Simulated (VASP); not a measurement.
# LaS (Fm-3m) in VASP: single point with r2SCAN

Aim: the single point of LaS with r2SCAN.

Program: VASP 6.6.1. These are calculated values, not measurements. Logs are shortened: lines on timing, memory, paths and dates and some standing lists are left out, and cuts for length are marked.

## 1. Starting point

The structure is cubic, space group Fm-3m (No. 225). The conventional cell has a = 5.932 Å, b = 5.932 Å, c = 5.932 Å, α = 90.00°, β = 90.00°, γ = 90.00°. Around S (site symmetry m-3m) lie 6 La at 2.97 Å. La (site symmetry m-3m) is surrounded by 6 S at 2.97 Å.

The cell was built by a generator and needn't be a form met in nature.

## 2. Single point, r2SCAN

The input, POSCAR:

```
LaS
1.0
    0.0000000000      2.9660740000      2.9660740000
    2.9660740000      0.0000000000      2.9660740000
    2.9660740000      2.9660740000      0.0000000000
S La
1 1
Direct
    0.5000000000      0.5000000000      0.5000000000
    0.0000000000      0.0000000000      0.0000000000
```

The input, INCAR.step1:

```
SYSTEM = LaS
  PREC = Accurate
  ENCUT = 520
  ISMEAR = -1
  SIGMA = 0.1
  LREAL = .False.
  LASPH = .True.
  NELM = 100
  NBANDS = 16
  GGA = PE
  ALGO = Normal
  EDIFF = 1E-4
  LWAVE = .True.
  LCHARG = .False.
```

The input, INCAR.step2:

```
SYSTEM = LaS
  PREC = Accurate
  ENCUT = 520
  EDIFF = 1E-6
  ISMEAR = -1
  SIGMA = 0.1
  LREAL = .False.
  LASPH = .True.
  NELM = 100
  ALGO = Normal
  ISIF = 2
  LWAVE = .False.
  LCHARG = .False.
  METAGGA = R2SCAN
  LMIXTAU = .True.
  NBANDS = 16
  ISTART = 1
```

The input, KPOINTS:

```
regular mesh
0
Gamma
  10 10 10
  0 0 0
```

Potentials or basis: VASP PAW PBE potentials, release 64 (S, La).

Command:

```bash
> cat potpaw_PBE.64/S/POTCAR potpaw_PBE.64/La/POTCAR > POTCAR
> cp INCAR.step1 INCAR
> mpirun -np 1 vasp_std > vasp.out
> cp INCAR.step2 INCAR
> mpirun -np 1 vasp_std > vasp.out
```

OUTCAR:

```text
SYSTEM = LaS
   PREC = Accurate
   ENCUT = 520
   EDIFF = 1E-6
   ISMEAR = -1
   LREAL = .False.
   LASPH = .True.
   NELM = 100
   ISIF = 2
   METAGGA = R2SCAN
   ISTART = 1

 ion  position               nearest neighbor table
   1  0.500  0.500  0.500-   2 2.97   2 2.97   2 2.97   2 2.97   2 2.97   2 2.97
   2  0.000  0.000  0.000-   1 2.97   1 2.97   1 2.97   1 2.97   1 2.97   1 2.97

  LATTYP: Found a face centered cubic cell.
 ALAT       =     5.9321480000

  Lattice vectors:

 A1 = (   0.0000000000,   2.9660740000,   2.9660740000)
 A2 = (   2.9660740000,   0.0000000000,   2.9660740000)
 A3 = (   2.9660740000,   2.9660740000,   0.0000000000)

Analysis of symmetry for initial positions (statically):
=====================================================================
 Subroutine PRICEL returns:
 Original cell was already a primitive cell.

 Routine SETGRP: Setting up the symmetry group for a
 face centered cubic supercell.

 Subroutine GETGRP returns: Found 48 space group operations
 (whereof 48 operations were pure point group operations)
 out of a pool of 48 trial point group operations.

The static configuration has the point symmetry O_h .

Analysis of symmetry for dynamics (positions and initial velocities):
=====================================================================
 Subroutine PRICEL returns:
 Original cell was already a primitive cell.

 Routine SETGRP: Setting up the symmetry group for a
 face centered cubic supercell.

 Subroutine GETGRP returns: Found 48 space group operations
 (whereof 48 operations were pure point group operations)
 out of a pool of 48 trial point group operations.

The dynamic configuration has the point symmetry O_h .

 Subroutine INISYM returns: Found 48 space group operations
 (whereof 48 operations are pure point group operations),
 and found     1 'primitive' translations

----------------------------------------------------------------------------------------

                                     Primitive cell

  volume of cell :      52.1886

  direct lattice vectors                    reciprocal lattice vectors
     0.000000000  2.966074000  2.966074000    -0.168573003  0.168573003  0.168573003
     2.966074000  0.000000000  2.966074000     0.168573003 -0.168573003  0.168573003
     2.966074000  2.966074000  0.000000000     0.168573003  0.168573003 -0.168573003

  length of vectors
     4.194662078  4.194662078  4.194662078     0.291977005  0.291977005  0.291977005

  position of ions in fractional coordinates (direct lattice)
     0.500000000  0.500000000  0.500000000
     0.000000000  0.000000000  0.000000000

  ion indices of the primitive-cell ions
   primitive index   ion index
                 1           1
                 2           2

----------------------------------------------------------------------------------------

 KPOINTS: regular mesh

Automatic generation of k-mesh.
 Grid dimensions read from file:
 generate k-points for:   10   10   10

 Generating k-lattice:

  Cartesian coordinates                     Fractional coordinates (reciprocal lattice)
    -0.016857300  0.016857300  0.016857300     0.100000000  0.000000000  0.000000000
     0.016857300 -0.016857300  0.016857300     0.000000000  0.100000000  0.000000000
     0.016857300  0.016857300 -0.016857300     0.000000000  0.000000000  0.100000000

  Length of vectors
     0.029197701  0.029197701  0.029197701

  Shift w.r.t. Gamma in fractional coordinates (k-lattice)
     0.000000000  0.000000000  0.000000000

 Subroutine IBZKPT returns following result:
 ===========================================

 Found     47 irreducible k-points:

 Following reciprocal coordinates:
            Coordinates               Weight
  0.000000  0.000000  0.000000      1.000000
  0.100000  0.000000  0.000000      8.000000
  0.200000  0.000000  0.000000      8.000000
  0.300000  0.000000  0.000000      8.000000
  0.400000  0.000000  0.000000      8.000000
  0.500000  0.000000  0.000000      4.000000
[... 16 lines left out ...]
  0.300000  0.300000  0.000000      6.000000
  0.400000  0.300000  0.000000     24.000000
 [... further k-points ...]
   k-points           NKPTS =     47   k-points in BZ     NKDIM =     47   number of bands    NBANDS=     16
   number of dos      NEDOS =    301   number of ions     NIONS =      2
   total plane-waves  NPLWV =  32768
   dimension x,y,z NGX =    32 NGY =   32 NGZ =   32
   dimension x,y,z NGXF=    64 NGYF=   64 NGZF=   64
   ions per type =               1   1
   NGX,Y,Z   is equivalent  to a cutoff of  12.68, 12.68, 12.68 a.u.
   NGXF,Y,Z  is equivalent  to a cutoff of  25.36, 25.36, 25.36 a.u.
 SYSTEM =  LaS
   PREC   = accura    normal or accurate (medium, high low for compatibility)
   ISTART =      1    job   : 0-new  1-cont  2-samecut
   ICHARG =      0    charge: 1-file 2-atom 10-const
   ISPIN  =      1    spin polarized calculation?
   LNONCOLLINEAR =      F non collinear calculations
   LSORBIT =      F    spin-orbit coupling
   LASPH  =      T    aspherical Exc in radial PAW
   ENCUT  =  520.0 eV  38.22 Ry    6.18 a.u.   7.80  7.80  7.80*2*pi/ulx,y,z
   NELM   =    100;   NELMIN=  2; NELMDL=  0     # of ELM steps
   EDIFF  = 0.1E-05   stopping-criterion for ELM
   LREAL  =      F    real-space projection
   EDIFFG = 0.1E-04   stopping-criterion for IOM
   NSW    =      0    number of steps for IOM
   IBRION =     -1    ionic relax: 0-MD 1-quasi-New 2-CG
   NFREE  =      0    steps in history (QN), initial steepest desc. (CG)
   ISIF   =      2    stress and relaxation
   ISYM   =      2    0-nonsym 1-usesym 2-fastsym
   POTIM  = 0.5000    time-step for ionic-motion
   TEBEG  =    0.0;   TEEND  =   0.0 temperature during run
   PSTRESS=    0.0 pullay stress
   NELECT =      17.0000    total number of electrons
   NUPDOWN=      -1.0000    fix difference up-down
   EMIN   =  10.00;   EMAX   =-10.00  energy-range for DOS
   EFERMI =   0.00;   METHOD = LEGACY
   ISMEAR =    -1;   SIGMA  =   0.10  broadening in eV -4-tet -1-fermi 0-gaus
   EFERMI_NEDOS =   21; number of points for ismear=-14 and -15
   IALGO  =     38    algorithm
   IMIX   =      4    mixing-type and parameters
     AMIX     =   0.40;   BMIX     =  1.00
     AMIX_MAG =   1.60;   BMIX_MAG =  1.00
  volume/ion in A,a.u.               =      26.09       176.09
  Fermi-wavevector in a.u.,A,eV,Ry     =   1.126417  2.128619 17.263277  1.268815
  Thomas-Fermi vector in A             =   2.263099
   LORBIT       =      0    0 simple, 1 ext, 2 COOP (PROOUT), +10 PAW based schemes
   METAGGA = R2SCAN    functional components
   LHFCALC =     F    Hartree Fock is set to
   AEXX    =    0.0000 exact exchange contribution
   IVDW    =     0    specifies the selected vdW correction
   LEPSILON=     F    determine dielectric tensor
   LRPA    =     F    only Hartree local field effects (RPA)
 non-spin polarized calculation
  energy-cutoff  :      520.00
  volume of cell :       52.19
 maximum number of plane-waves:      1422
   NGX = 15   NGY = 15   NGZ = 15

 number of electron      16.9999999 magnetization

 Free energy of the ion-electron system (eV)
  ---------------------------------------------------
  ext. energy  EPLUGINS =         0.00000000
  ---------------------------------------------------
  free energy    TOTEN  =       -42.64125464 eV

  energy without entropy =      -42.60307860  energy(sigma->0) =      -42.62216662

 E-fermi :   8.7968     XC(G=0): -10.3998

 val. band max:        8.7677246531   @ k =  -0.4000   0.3000   0.0000
 cond. band min:       8.8191483626   @ k =  -0.1000   0.1000   0.0000
 fundamental gap:      0.0514237095
 Fermi energy:         8.7968296715

 k-point     1 :       0.0000    0.0000    0.0000
  band No.  band energies     occupation
      1     -25.7871      2.00000
      2      -8.8860      2.00000
      3      -8.8860      2.00000
      4      -8.8860      2.00000
      5      -5.9555      2.00000
      6       5.0782      2.00000
[... 8 lines left out ...]
     15      10.4165      0.00000
     16      10.8963      0.00000

 k-point     2 :       0.1000    0.0000    0.0000
  band No.  band energies     occupation
      1     -25.7809      2.00000
      2      -9.0265      2.00000
      3      -8.8906      2.00000
      4      -8.8906      2.00000
      5      -5.7902      2.00000
      6       4.7637      2.00000
[... 8 lines left out ...]
     15      10.7922      0.00000
     16      10.8978      0.00000

 k-point     3 :       0.2000    0.0000    0.0000
  band No.  band energies     occupation
      1     -25.7644      2.00000
      2      -9.3421      2.00000
      3      -8.9026      2.00000
      4      -8.9026      2.00000
      5      -5.4069      2.00000
      6       4.0761      2.00000
[... 8 lines left out ...]
     15      10.9016      0.00000
     16      11.0124      0.00000

 k-point     4 :       0.3000    0.0000    0.0000
  band No.  band energies     occupation
      1     -25.7439      2.00000
      2      -9.6666      2.00000
      3      -8.9172      2.00000
      4      -8.9172      2.00000
      5      -4.9919      2.00000
      6       3.3779      2.00000
[... 8 lines left out ...]
     15      10.9064      0.00000
     16      11.2170      0.00000
[... 324 lines left out ...]
 k-point    22 :      -0.2000    0.2000    0.0000
  band No.  band energies     occupation
      1     -25.7371      2.00000
      2      -9.6087      2.00000
      3      -9.0683      2.00000
      4      -8.9044      2.00000
      5      -5.0320      2.00000
      6       3.2768      2.00000
[... 8 lines left out ...]
     15      10.8682      0.00000
     16      11.2060      0.00000

 k-point    23 :       0.3000    0.3000    0.0000
  band No.  band energies     occupation
      1     -25.7306      2.00000
      2      -9.4568      2.00000
      3      -9.0424      2.00000
      4      -9.0424      2.00000
      5      -5.4336      2.00000
      6       3.5627      2.00000
[... 8 lines left out ...]
     15      11.0401      0.00000
     16      11.0905      0.00000

 k-point    24 :       0.4000    0.3000    0.0000
  band No.  band energies     occupation
      1     -25.7178      2.00000
      2      -9.5220      2.00000
      3      -9.0916      2.00000
      4      -9.0653      2.00000
      5      -5.4640      2.00000
      6       3.7913      2.00000
[... 8 lines left out ...]
     15      10.9323      0.00000
     16      11.1084      0.00000

 [... further k-points ...]

------------------------ aborting loop because EDIFF is reached ----------------------------------------

  FORCE on cell =-STRESS in cart. coord.  units (eV):
  Direction    XX          YY          ZZ          XY          YZ          ZX
  --------------------------------------------------------------------------------------
  -------------------------------------------------------------------------------------
  Total       -0.6199573     -0.6199573     -0.6199573      0.0000000      0.0000000      0.0000000
  in kB      -19.0325254    -19.0325254    -19.0325254      0.0000000      0.0000000      0.0000000
  external PRESSURE =     -19.0325254 kB  Pullay stress =       0.0000000 kB

 VOLUME and BASIS-vectors are now :
 -----------------------------------------------------------------------------
  energy-cutoff  :      520.00
  volume of cell :       52.19
      direct lattice vectors                 reciprocal lattice vectors
     0.000000000  2.966074000  2.966074000    -0.168573003  0.168573003  0.168573003
     2.966074000  0.000000000  2.966074000     0.168573003 -0.168573003  0.168573003
     2.966074000  2.966074000  0.000000000     0.168573003  0.168573003 -0.168573003

 POSITION                                       TOTAL-FORCE (eV/Angst)
 -----------------------------------------------------------------------------------
      2.96607      2.96607      2.96607         0.000000      0.000000      0.000000
      0.00000      0.00000      0.00000         0.000000      0.000000      0.000000
 -----------------------------------------------------------------------------------
    total drift:                                0.000000     -0.000000     -0.000000

  FREE ENERGIE OF THE ION-ELECTRON SYSTEM (eV)
  ---------------------------------------------------
  free  energy   TOTEN  =       -42.6412546350 eV

  energy  without entropy=      -42.6030786018  energy(sigma->0) =      -42.62216662
```

It took 76 s on 1 thread of Intel Xeon 6975P-C (Granite Rapids), shared host; peak memory 0.21 GiB.

Results:

```
Free energy            : -42.6413 eV
Pressure               : -1.9 GPa
Band gap on the k mesh : none (metal or under the smearing width)
```

Levels at points of the mesh, in eV from the Fermi level:
| k point | band 6 | band 7 | band 8 | band 9 | band 10 | band 11 |
| --- | --- | --- | --- | --- | --- | --- |
| (0.00, 0.00, 0.00) | -3.72 | -3.72 | -3.72 | 0.16 | 0.16 | 0.16 |
| (0.50, 0.00, 0.00) | -6.09 | -5.13 | -5.13 | 1.18 | 1.58 | 1.58 |
| (0.50, 0.50, 0.00) | -4.23 | -3.81 | -3.81 | -1.86 | 1.77 | 1.77 |

Caveat: the PAW data sets were made with another functional, which shifts forces and pressure a little. The run has no spin-orbit coupling, so splittings on La are missing.
